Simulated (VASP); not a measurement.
# TeBr4 (Pm-3m) in VASP: a series of runs

Runs on TeBr4. Level: PBE. Tasks: single point, relaxation of cell and atoms.

All numbers are computed with VASP 6.6.1; they aren't measurements. Logs are shortened: lines on timing, memory, paths and dates and some standing lists are left out, and cuts for length are marked.

**1. The cell of the first run**

Symmetry: Pm-3m, No. 221, cubic system. Conventional cell: a = 5.507 Å, b = 5.507 Å, c = 5.507 Å, α = 90.00°, β = 90.00°, γ = 90.00°. Within 5.1 Å of Te (site symmetry m-3m) lie 20 Br at 3.89 to 4.77 Å. Within 3.6 Å of Br (site symmetry 4/mmm) lie 2 Br at 2.75 Å. Within 3.6 Å of Br (site symmetry m-3m) lie 6 Br at 2.75 Å.

**2. Single point, PBE**

The input, INCAR:

```
SYSTEM = TeBr4
PREC = Accurate
ENCUT = 520
EDIFF = 1E-6
ISMEAR = 0
SIGMA = 0.1
LREAL = .FALSE.
LASPH = .TRUE.
NELM = 100
ALGO = Normal
ISIF = 2
LWAVE = .FALSE.
LCHARG = .FALSE.
GGA = PE
NBANDS = 25
```

The input, KPOINTS:

```
regular mesh
0
G
  8 8 8
  0 0 0
```

The input, POSCAR:

```
TeBr4
1.0
    5.5069701629      0.0000000000      0.0000000000
    0.0000000000      5.5069701629      0.0000000000
    0.0000000000      0.0000000000      5.5069701629
Te Br
1 4
Direct
    0.0000000000      0.0000000000      0.0000000000
    0.0000000000      0.5000000000      0.5000000000
    0.5000000000      0.0000000000      0.5000000000
    0.5000000000      0.5000000000      0.0000000000
    0.5000000000      0.5000000000      0.5000000000
```

Potentials or basis: VASP PAW PBE potentials, release 64 (Te, Br).

Command:

```
cat potpaw_PBE.64/Te/POTCAR potpaw_PBE.64/Br/POTCAR > POTCAR
mpirun -np 1 vasp_std > vasp.out
```

OUTCAR:

```text
SYSTEM = TeBr4
   PREC = Accurate
   ENCUT = 520
   EDIFF = 1E-6
   ISMEAR = 0
   LREAL = .FALSE.
   LASPH = .TRUE.
   NELM = 100
   ISIF = 2
   GGA = PE

 ion  position               nearest neighbor table
   1  0.000  0.000  0.000-
   2  0.000  0.500  0.500-   5 2.75   5 2.75
   3  0.500  0.000  0.500-   5 2.75   5 2.75
   4  0.500  0.500  0.000-   5 2.75   5 2.75
   5  0.500  0.500  0.500-   2 2.75   3 2.75   4 2.75   4 2.75   3 2.75   2 2.75

  LATTYP: Found a simple cubic cell.
 ALAT       =     5.5069701629

  Lattice vectors:

 A1 = (   5.5069701629,   0.0000000000,   0.0000000000)
 A2 = (   0.0000000000,   5.5069701629,   0.0000000000)
 A3 = (   0.0000000000,   0.0000000000,   5.5069701629)

Analysis of symmetry for initial positions (statically):
=====================================================================
 Subroutine PRICEL returns:
 Original cell was already a primitive cell.

 Routine SETGRP: Setting up the symmetry group for a
 simple cubic supercell.

 Subroutine GETGRP returns: Found 48 space group operations
 (whereof 48 operations were pure point group operations)
 out of a pool of 48 trial point group operations.

The static configuration has the point symmetry O_h .

Analysis of symmetry for dynamics (positions and initial velocities):
=====================================================================
 Subroutine PRICEL returns:
 Original cell was already a primitive cell.

 Routine SETGRP: Setting up the symmetry group for a
 simple cubic supercell.

 Subroutine GETGRP returns: Found 48 space group operations
 (whereof 48 operations were pure point group operations)
 out of a pool of 48 trial point group operations.

The dynamic configuration has the point symmetry O_h .

 Subroutine INISYM returns: Found 48 space group operations
 (whereof 48 operations are pure point group operations),
 and found     1 'primitive' translations

----------------------------------------------------------------------------------------

                                     Primitive cell

  volume of cell :     167.0083

  direct lattice vectors                    reciprocal lattice vectors
     5.506970163  0.000000000  0.000000000     0.181588055  0.000000000  0.000000000
     0.000000000  5.506970163  0.000000000     0.000000000  0.181588055  0.000000000
     0.000000000  0.000000000  5.506970163     0.000000000  0.000000000  0.181588055

  length of vectors
     5.506970163  5.506970163  5.506970163     0.181588055  0.181588055  0.181588055

  position of ions in fractional coordinates (direct lattice)
     0.000000000  0.000000000  0.000000000
     0.000000000  0.500000000  0.500000000
     0.500000000  0.000000000  0.500000000
     0.500000000  0.500000000  0.000000000
     0.500000000  0.500000000  0.500000000

  ion indices of the primitive-cell ions
   primitive index   ion index
                 1           1
                 2           2
                 3           3
                 4           4
                 5           5

----------------------------------------------------------------------------------------

 KPOINTS: regular mesh

Automatic generation of k-mesh.
 Grid dimensions read from file:
 generate k-points for:    8    8    8

 Generating k-lattice:

  Cartesian coordinates                     Fractional coordinates (reciprocal lattice)
     0.022698507  0.000000000  0.000000000     0.125000000  0.000000000  0.000000000
     0.000000000  0.022698507  0.000000000     0.000000000  0.125000000  0.000000000
     0.000000000  0.000000000  0.022698507     0.000000000  0.000000000  0.125000000

  Length of vectors
     0.022698507  0.022698507  0.022698507

  Shift w.r.t. Gamma in fractional coordinates (k-lattice)
     0.000000000  0.000000000  0.000000000

 Subroutine IBZKPT returns following result:
 ===========================================

 Found     35 irreducible k-points:

 Following reciprocal coordinates:
            Coordinates               Weight
  0.000000  0.000000  0.000000      1.000000
  0.125000  0.000000  0.000000      6.000000
  0.250000  0.000000  0.000000      6.000000
  0.375000  0.000000  0.000000      6.000000
  0.500000  0.000000  0.000000      3.000000
  0.125000  0.125000  0.000000     12.000000
[... 16 lines left out ...]
  0.375000  0.375000  0.125000     24.000000
  0.500000  0.375000  0.125000     24.000000
 [... further k-points ...]
   k-points           NKPTS =     35   k-points in BZ     NKDIM =     35   number of bands    NBANDS=     25
   number of dos      NEDOS =    301   number of ions     NIONS =      5
   total plane-waves  NPLWV =  74088
   dimension x,y,z NGX =    42 NGY =   42 NGZ =   42
   dimension x,y,z NGXF=    84 NGYF=   84 NGZF=   84
   ions per type =               1   4
   NGX,Y,Z   is equivalent  to a cutoff of  12.68, 12.68, 12.68 a.u.
   NGXF,Y,Z  is equivalent  to a cutoff of  25.36, 25.36, 25.36 a.u.
 SYSTEM =  TeBr4
   PREC   = accura    normal or accurate (medium, high low for compatibility)
   ISTART =      0    job   : 0-new  1-cont  2-samecut
   ICHARG =      2    charge: 1-file 2-atom 10-const
   ISPIN  =      1    spin polarized calculation?
   LNONCOLLINEAR =      F non collinear calculations
   LSORBIT =      F    spin-orbit coupling
   LASPH  =      T    aspherical Exc in radial PAW
   ENCUT  =  520.0 eV  38.22 Ry    6.18 a.u.  10.24 10.24 10.24*2*pi/ulx,y,z
   NELM   =    100;   NELMIN=  2; NELMDL= -5     # of ELM steps
   EDIFF  = 0.1E-05   stopping-criterion for ELM
   LREAL  =      F    real-space projection
   EDIFFG = 0.1E-04   stopping-criterion for IOM
   NSW    =      0    number of steps for IOM
   IBRION =     -1    ionic relax: 0-MD 1-quasi-New 2-CG
   NFREE  =      0    steps in history (QN), initial steepest desc. (CG)
   ISIF   =      2    stress and relaxation
   ISYM   =      2    0-nonsym 1-usesym 2-fastsym
   POTIM  = 0.5000    time-step for ionic-motion
   TEBEG  =    0.0;   TEEND  =   0.0 temperature during run
   PSTRESS=    0.0 pullay stress
   NELECT =      34.0000    total number of electrons
   NUPDOWN=      -1.0000    fix difference up-down
   EMIN   =  10.00;   EMAX   =-10.00  energy-range for DOS
   EFERMI =   0.00;   METHOD = LEGACY
   ISMEAR =     0;   SIGMA  =   0.10  broadening in eV -4-tet -1-fermi 0-gaus
   EFERMI_NEDOS =   21; number of points for ismear=-14 and -15
   IALGO  =     38    algorithm
   IMIX   =      4    mixing-type and parameters
     AMIX     =   0.40;   BMIX     =  1.00
     AMIX_MAG =   1.60;   BMIX_MAG =  1.00
  volume/ion in A,a.u.               =      33.40       225.41
  Fermi-wavevector in a.u.,A,eV,Ry     =   0.963064  1.819927 12.619294  0.927492
  Thomas-Fermi vector in A             =   2.092577
   LORBIT       =      0    0 simple, 1 ext, 2 COOP (PROOUT), +10 PAW based schemes
   GGA     = PE    functional components
   LHFCALC =     F    Hartree Fock is set to
   AEXX    =    0.0000 exact exchange contribution
   IVDW    =     0    specifies the selected vdW correction
   LEPSILON=     F    determine dielectric tensor
   LRPA    =     F    only Hartree local field effects (RPA)
 non-spin polarized calculation
 Gauss-broadening in eV      SIGMA  =   0.10
  energy-cutoff  :      520.00
  volume of cell :      167.01
 maximum number of plane-waves:      4632
 NGX is ok and might be reduce to    42
   NGX = 21   NGY = 21   NGZ = 21

 number of electron      34.0000004 magnetization

 Free energy of the ion-electron system (eV)
  ---------------------------------------------------
  ext. energy  EPLUGINS =         0.00000000
  ---------------------------------------------------
  free energy    TOTEN  =        -6.78528945 eV

  energy without entropy =       -6.71705507  energy(sigma->0) =       -6.75117226

 E-fermi :   1.4653     XC(G=0):  -8.3152

 val. band max:        1.4569650434   @ k =   0.3750   0.0000   0.0000
 cond. band min:       1.4656650957   @ k =   0.5000   0.5000   0.2500
 fundamental gap:      0.0087000523
 Fermi energy:         1.4653369497

 k-point     1 :       0.0000    0.0000    0.0000
  band No.  band energies     occupation
      1     -15.4289      2.00000
      2     -12.7590      2.00000
      3     -12.7590      2.00000
      4     -11.9588      2.00000
      5      -8.3685      2.00000
      6      -4.6694      2.00000
[... 17 lines left out ...]
     24       7.2442      0.00000
     25       7.2442      0.00000

 k-point     2 :       0.1250    0.0000    0.0000
  band No.  band energies     occupation
      1     -15.4047      2.00000
      2     -12.7879      2.00000
      3     -12.7585      2.00000
      4     -12.0017      2.00000
      5      -8.3760      2.00000
      6      -4.6562      2.00000
[... 17 lines left out ...]
     24       7.4386      0.00000
     25       7.4655      0.00000

 k-point     3 :       0.2500    0.0000    0.0000
  band No.  band energies     occupation
      1     -15.3428      2.00000
      2     -12.8723      2.00000
      3     -12.7572      2.00000
      4     -12.0883      2.00000
      5      -8.3939      2.00000
      6      -4.6236      2.00000
[... 17 lines left out ...]
     24       8.0851      0.00000
     25       8.0863      0.00000

 k-point     4 :       0.3750    0.0000    0.0000
  band No.  band energies     occupation
      1     -15.2749      2.00000
      2     -12.9774      2.00000
      3     -12.7560      2.00000
      4     -12.1526      2.00000
      5      -8.4119      2.00000
      6      -4.5897      2.00000
[... 17 lines left out ...]
     24       8.9759      0.00000
     25       8.9864      0.00000

 k-point     5 :       0.5000    0.0000    0.0000
  band No.  band energies     occupation
      1     -15.2447      2.00000
      2     -13.0267      2.00000
      3     -12.7555      2.00000
      4     -12.1736      2.00000
      5      -8.4193      2.00000
      6      -4.5752      2.00000
[... 17 lines left out ...]
     24       9.2283      0.00000
     25       9.4102      0.00000

 k-point     6 :       0.1250    0.1250    0.0000
  band No.  band energies     occupation
      1     -15.3801      2.00000
      2     -12.7990      2.00000
      3     -12.7738      2.00000
      4     -12.0469      2.00000
      5      -8.3826      2.00000
      6      -4.6432      2.00000
[... 17 lines left out ...]
     24       7.5410      0.00000
     25       7.5877      0.00000
[... 393 lines left out ...]
 k-point    21 :       0.3750    0.2500    0.1250
  band No.  band energies     occupation
      1     -15.1505      2.00000
      2     -12.9724      2.00000
      3     -12.8575      2.00000
      4     -12.3834      2.00000
      5      -8.4192      2.00000
      6      -4.3188      2.00000
[... 17 lines left out ...]
     24       9.1625      0.00000
     25       9.4961      0.00000

 k-point    22 :       0.5000    0.2500    0.1250
  band No.  band energies     occupation
      1     -15.1173      2.00000
      2     -13.0199      2.00000
      3     -12.8582      2.00000
      4     -12.4084      2.00000
      5      -8.4228      2.00000
      6      -4.3046      2.00000
[... 17 lines left out ...]
     24       9.4454      0.00000
     25       9.8243      0.00000

 k-point    23 :       0.3750    0.3750    0.1250
  band No.  band energies     occupation
      1     -15.0720      2.00000
      2     -12.9794      2.00000
      3     -12.9463      2.00000
      4     -12.4673      2.00000
      5      -8.4227      2.00000
      6      -4.2868      2.00000
[... 17 lines left out ...]
     24       9.5830      0.00000
     25       9.7957      0.00000

 k-point    24 :       0.5000    0.3750    0.1250
  band No.  band energies     occupation
      1     -15.0364      2.00000
      2     -13.0162      2.00000
      3     -12.9604      2.00000
      4     -12.4921      2.00000
      5      -8.4242      2.00000
      6      -4.2731      2.00000
[... 17 lines left out ...]
     24       9.3949      0.00000
     25      10.0196      0.00000

 [... further k-points ...]
[... 5 lines left out ...]
  --------------------------------------------------------------------------------------
  -------------------------------------------------------------------------------------
  Total        0.0070062      0.0070062      0.0070062      0.0000000     -0.0000000      0.0000000
  in kB        0.0672131      0.0672131      0.0672131      0.0000000     -0.0000000      0.0000000
  external PRESSURE =       0.0672131 kB  Pullay stress =       0.0000000 kB

 VOLUME and BASIS-vectors are now :
 -----------------------------------------------------------------------------
  energy-cutoff  :      520.00
  volume of cell :      167.01
      direct lattice vectors                 reciprocal lattice vectors
     5.506970163  0.000000000  0.000000000     0.181588055  0.000000000  0.000000000
     0.000000000  5.506970163  0.000000000     0.000000000  0.181588055  0.000000000
     0.000000000  0.000000000  5.506970163     0.000000000  0.000000000  0.181588055

 POSITION                                       TOTAL-FORCE (eV/Angst)
 -----------------------------------------------------------------------------------
      0.00000      0.00000      0.00000         0.000000      0.000000      0.000000
      0.00000      2.75349      2.75349         0.000000      0.000000      0.000000
      2.75349      0.00000      2.75349         0.000000      0.000000      0.000000
      2.75349      2.75349      0.00000         0.000000      0.000000      0.000000
      2.75349      2.75349      2.75349         0.000000      0.000000      0.000000
 -----------------------------------------------------------------------------------
    total drift:                                0.000000     -0.000000      0.000000

  FREE ENERGIE OF THE ION-ELECTRON SYSTEM (eV)
  ---------------------------------------------------
  free  energy   TOTEN  =        -6.7852894470 eV

  energy  without entropy=       -6.7170550665  energy(sigma->0) =       -6.75117226
```

Run time: 2.9 min. Hardware: 1 thread of Intel Xeon Platinum 8259CL at 2.50GHz (Skylake/Cascade Lake), shared host; peak memory 0.33 GiB.

What came out:

* Free energy: -6.7853 eV
* Pressure: 0.0 GPa
* Band gap on the k mesh: zero (band 17 reaches 1.73 eV, above the bottom of band 18 at 1.33 eV)

Caveat: spin-orbit coupling is left out, which moves the levels of the heavy elements.

**3. Relaxation of cell and atoms, PBE**

This run uses another cell than the first one, of 34.18 Å³/atom, 1.023 times its volume.

The input, INCAR:

```
ALGO = Normal ; EDIFF = 1E-7
EDIFFG = -0.01 ; ENCUT = 600
GGA = PE ; IBRION = 2
ISIF = 3 ; ISMEAR = 0
LASPH = True ; LCHARG = False
LREAL = False ; LWAVE = False
NELM = 100 ; NSW = 100
PREC = Accurate ; SIGMA = 0.1
```

The input, KPOINTS:

```
k-points
0
Gamma
  8 8 8
```

Edit POSCAR of step 2 so:

```diff
@@ -2,5 +2,5 @@
 1.0
-    5.5069701629      0.0000000000      0.0000000000
-    0.0000000000      5.5069701629      0.0000000000
-    0.0000000000      0.0000000000      5.5069701629
+    5.5491881571      0.0000000000      0.0000000000
+    0.0000000000      5.5491881571      0.0000000000
+    0.0000000000      0.0000000000      5.5491881571
 Te Br
```

Potentials or basis: VASP PAW PBE potentials, release 64 (Te, Br).

Command:

```
cat potpaw_PBE.64/Te/POTCAR potpaw_PBE.64/Br/POTCAR > POTCAR
mpirun -np 1 vasp_std > vasp.out
```

Run time: 6.7 min. Hardware: 1 thread of Intel Xeon Platinum 8259CL at 2.50GHz (Skylake/Cascade Lake), shared host; peak memory 0.43 GiB.

Results (log left out):

```yaml
Free_energy: -6.7855 eV
Relaxed_volume: 33.42 Å³/atom
Relaxed_cell: a = 5.508 Å, b = 5.508 Å, c = 5.508 Å, α = 90.00°, β = 90.00°, γ = 90.00°
Space_group_after_relaxing_to_0.05_Å: Pm-3m (No. 221)
Energy_gained_by_relaxing: 1.2 meV/atom
Ionic_steps: 3
Pressure_after_relaxing: 0.0 GPa
Band_gap_on_the_k_mesh: zero (band 17 reaches 1.73 eV, above the bottom of band 18 at 1.33 eV)
```

The path:
| step | energy change (eV) | largest force (eV/Å) | pressure (GPa) | volume (Å³) |
| --- | --- | --- | --- | --- |
| 1 | 0.0000 | 0.0000 | -0.51 | 170.88 |
| 2 | -0.0056 | 0.0000 | -0.16 | 168.21 |
| 3 | -0.0062 | 0.0000 | 0.00 | 167.08 |

Final structure:
```
Te Br
1.0
     5.50776    0.00000    0.00000
     0.00000    5.50776    0.00000
     0.00000    0.00000    5.50776
Te Br
1 4
Direct
  0.00000 0.00000 0.00000
  0.00000 0.50000 0.50000
  0.50000 0.00000 0.50000
  0.50000 0.50000 0.00000
  0.50000 0.50000 0.50000
```

Levels at points of the mesh, in eV from the Fermi level:
```csv
k point,band 14,band 15,band 16,band 17,band 18,band 19,band 20,band 21
"(0.00, 0.00, 0.00)",-1.79,0.27,0.27,0.27,1.64,1.64,1.64,5.69
"(0.50, 0.00, 0.00)",-1.82,-1.45,-0.71,-0.06,-0.06,1.59,1.59,6.32
"(0.50, 0.50, 0.00)",-2.13,-2.13,-1.18,-0.57,0.13,0.13,1.57,7.62
"(0.50, 0.50, 0.50)",-2.15,-1.17,-1.17,-1.17,0.34,0.34,0.34,6.76
```

Caveat: spin-orbit coupling is left out, which moves the levels of the heavy elements.

**4. Single point, PBE**

This run uses another cell than the first one, of 34.18 Å³/atom, 1.023 times its volume.

The input, INCAR:

```
SYSTEM = TeBr4
PREC = Accurate
ENCUT = 520
EDIFF = 1E-6
ISMEAR = 0
SIGMA = 0.1
LREAL = .False.
LASPH = .True.
NELM = 100
ALGO = Normal
ISIF = 2
LWAVE = .False.
LCHARG = .False.
GGA = PE
NBANDS = 25
```

The input, KPOINTS:

```
regular mesh
0
Gamma
  4 4 4
  0 0 0
```

POSCAR is that of step 3.

Command:

```
cat potpaw_PBE.64/Te/POTCAR potpaw_PBE.64/Br/POTCAR > POTCAR
mpirun -np 1 vasp_std > vasp.out
```

It took 60 s on 1 thread of Intel Xeon Platinum 8259CL at 2.50GHz (Skylake/Cascade Lake), shared host; peak memory 0.25 GiB.

It converged, with:

* Free energy: -6.4182 eV
* Pressure: -0.1 GPa
* Band gap on the k mesh: zero (band 17 reaches 1.52 eV, above the bottom of band 18 at 1.21 eV)

Levels at points of the mesh, in eV from the Fermi level:
| k point | band 15 | band 16 | band 17 | band 18 | band 19 | band 20 |
| --- | --- | --- | --- | --- | --- | --- |
| (0.00, 0.00, 0.00) | 0.28 | 0.28 | 0.28 | 1.57 | 1.57 | 1.57 |
| (0.50, 0.00, 0.00) | -1.41 | -0.66 | -0.03 | -0.03 | 1.51 | 1.51 |
| (0.50, 0.50, 0.00) | -2.04 | -1.13 | -0.51 | 0.14 | 0.14 | 1.50 |
| (0.50, 0.50, 0.50) | -1.12 | -1.12 | -1.12 | 0.35 | 0.35 | 0.35 |

Caveat: spin-orbit coupling is left out, which moves the levels of the heavy elements.

**5. Summary**

```csv
task,cell,k mesh,cutoff (eV),gap on the mesh (eV),pressure (GPa)
single point,"a = 5.507 Å, 5 atoms",8 × 8 × 8,520,none,0.0
relaxation of cell and atoms,"relaxed from a = 5.549 Å, 5 atoms",8 × 8 × 8,600,none,0.0
single point,"a = 5.549 Å, 5 atoms",4 × 4 × 4,520,none,-0.1
```

Alike in all rows: level PBE; potentials or basis VASP PAW PBE potentials, release 64 (Te, Br); no spin polarisation; smearing gaussian 0.1 eV.

Caveats: spin-orbit coupling is left out, which moves the levels of the heavy elements.

Total energies depend on the potentials used, so only differences within one code and one set of settings carry meaning.
